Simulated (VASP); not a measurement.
OSZICAR of a VASP run on Li$_{2}$Se (antifluorite):

OSZICAR:
```
       N       E                     dE             d eps       ncg     rms          rms(c)
DAV:   1     0.401469690143E+02    0.40147E+02   -0.62841E+03   400   0.132E+03
DAV:   2    -0.538446439292E+01   -0.45531E+02   -0.43637E+02   498   0.210E+02
DAV:   3    -0.109030100873E+02   -0.55185E+01   -0.55053E+01   704   0.568E+01
DAV:   4    -0.112151612491E+02   -0.31215E+00   -0.31178E+00   578   0.129E+01
DAV:   5    -0.112185291131E+02   -0.33679E-02   -0.33676E-02   580   0.159E+00    0.285E+00
DAV:   6    -0.110535230781E+02    0.16501E+00   -0.27542E-01   434   0.239E+00    0.182E+00
DAV:   7    -0.110377540194E+02    0.15769E-01   -0.15364E-01   558   0.194E+00    0.745E-01
DAV:   8    -0.110440605536E+02   -0.63065E-02   -0.18657E-02   510   0.970E-01    0.194E-01
DAV:   9    -0.110441404415E+02   -0.79888E-04   -0.99415E-04   562   0.188E-01    0.920E-02
DAV:  10    -0.110443772323E+02   -0.23679E-03   -0.43830E-04   442   0.136E-01    0.315E-02
DAV:  11    -0.110443799939E+02   -0.27617E-05   -0.17387E-05   550   0.327E-02    0.747E-03
DAV:  12    -0.110443838292E+02   -0.38352E-05   -0.45903E-06   452   0.156E-02    0.158E-03
DAV:  13    -0.110443837591E+02    0.70076E-07   -0.67077E-08   316   0.296E-03
   1 F= -.80396902E+01 E0= -.80396902E+01  d E =-.803969E+01
       N       E                     dE             d eps       ncg     rms          rms(c)
DAV:   1    -0.110561779113E+02   -0.11794E-01   -0.34992E+00   410   0.150E+01    0.273E+00
DAV:   2    -0.109291563600E+02    0.12702E+00   -0.40535E-01   464   0.550E+00    0.143E+00
DAV:   3    -0.108946846790E+02    0.34472E-01   -0.11601E-01   418   0.197E+00    0.670E-01
DAV:   4    -0.108934839729E+02    0.12007E-02   -0.62276E-03   582   0.568E-01    0.222E-01
DAV:   5    -0.108933168624E+02    0.16711E-03   -0.16865E-03   680   0.273E-01    0.107E-01
DAV:   6    -0.108932165290E+02    0.10033E-03   -0.16904E-04   596   0.120E-01    0.236E-02
DAV:   7    -0.108932171855E+02   -0.65651E-06   -0.20619E-05   484   0.355E-02    0.502E-03
DAV:   8    -0.108932172341E+02   -0.48600E-07   -0.21725E-07   250   0.523E-03
   2 F= -.81042915E+01 E0= -.81042915E+01  d E =-.646012E-01
       N       E                     dE             d eps       ncg     rms          rms(c)
DAV:   1    -0.108701816673E+02    0.23036E-01   -0.54032E-02   410   0.183E+00    0.329E-01
DAV:   2    -0.108682417826E+02    0.19399E-02   -0.72204E-03   482   0.685E-01    0.183E-01
DAV:   3    -0.108676822363E+02    0.55955E-03   -0.18269E-03   418   0.256E-01    0.800E-02
DAV:   4    -0.108676638801E+02    0.18356E-04   -0.84382E-05   602   0.671E-02    0.308E-02
DAV:   5    -0.108676619924E+02    0.18877E-05   -0.20466E-05   740   0.320E-02    0.130E-02
DAV:   6    -0.108676597901E+02    0.22024E-05   -0.13880E-06   240   0.140E-02    0.330E-03
DAV:   7    -0.108676596235E+02    0.16656E-06   -0.71748E-07   270   0.706E-03
   3 F= -.81051916E+01 E0= -.81051916E+01  d E =-.655014E-01
```

Task: Which electronic solver shows in the log?

Result: It is blocked Davidson (ALGO = Normal, or the opening steps of other solvers). The INCAR had ALGO = Normal.

Task: Can the final energy be trusted as converged?

Result: The calculation finished and met its thresholds. It stopped with EDIFF = 1E-6, NELM = 100, NSW = 40 and EDIFFG = -0.02 after 3 ionic steps (PBE GGA, plane waves, VASP's PBE PAW potentials (set 64)). Energy and stress use the plane-wave basis of the starting cell.

The compound is Li2Se in the antifluorite structure. This run relaxes it under an external pressure of 10 GPa. Symmetry was kept, so distortions that lower it aren't found.
